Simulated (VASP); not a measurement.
VASP runs on Zr (hcp) share one base input (PBE GGA, plane waves, VASP's PBE PAW potentials (set 64)) and change the settings named in each case.

### KPOINTS
```
Automatic mesh
0
Gamma
12 12 7
0 0 0
```

**INCAR**
```
SYSTEM  =  Zr
PREC  =  Accurate; ENCUT  =  400; LREAL  =  .FALSE.
LASPH  =  .TRUE.
EDIFF  =  1E-6; NELM  =  100; ALGO  =  Normal
LMAXMIX  =  4
ISMEAR  =  1; SIGMA  =  0.1
GGA  =  PE
ISIF  =  2
LWAVE  =  .FALSE.; LCHARG  =  .FALSE.
```

### POSCAR
```
Zr
1.0
  1.6520830000  -2.7927280000   0.0000000000
  1.6520830000   2.7927280000   0.0000000000
  0.0000000000   0.0000000000   5.0252640000
Zr
2
Cart
  1.6520830000   0.9309111952   1.2563160000
  1.6816585899  -0.9309111952   3.7689480000
```

POTCAR, in this order: Zr_sv (PBE.64 set). Program: vasp_std.

| change | E(σ→0) (eV/atom) | pressure (GPa) | largest force (eV/Å) | −TS (eV) | irreducible k-points |
|---|---|---|---|---|---|
| base run | -8.5079 | 0.90 | 0.053 | -0.0011 | 296 |
| KPOINTS 1×1×1 Γ-centred mesh | -7.1824 | 35.31 | 0.940 | -0.0742 | 1 |
| KPOINTS 2×2×1 Γ-centred mesh | -9.0518 | -3.58 | 0.302 | -0.0101 | 4 |
| KPOINTS 5×5×3 Γ-centred mesh | -8.5173 | 0.92 | 0.095 | -0.0028 | 26 |
| KPOINTS 7×7×4 Γ-centred mesh | -8.5115 | 0.79 | 0.095 | 0.0014 | 75 |
| KPOINTS 11×11×6 Γ-centred mesh | -8.5113 | 0.81 | 0.054 | 0.0021 | 244 |
| KPOINTS 14×14×8 Γ-centred mesh | -8.5099 | 0.91 | 0.059 | 0.0007 | 500 |
| KPOINTS 16×16×9 Γ-centred mesh | -8.5104 | 0.91 | 0.058 | 0.0011 | 650 |

Left out are runs that ran out of time, are held back, or changed the cell or the kind of run, fixed moments of cells without a moment, rows past the twelfth, gaps on odd meshes, pressures of charged cells and columns that move by less than the noise.

The compound is Zr in the hcp structure. The cell was not relaxed at this level, it is distorted from the ideal structure.
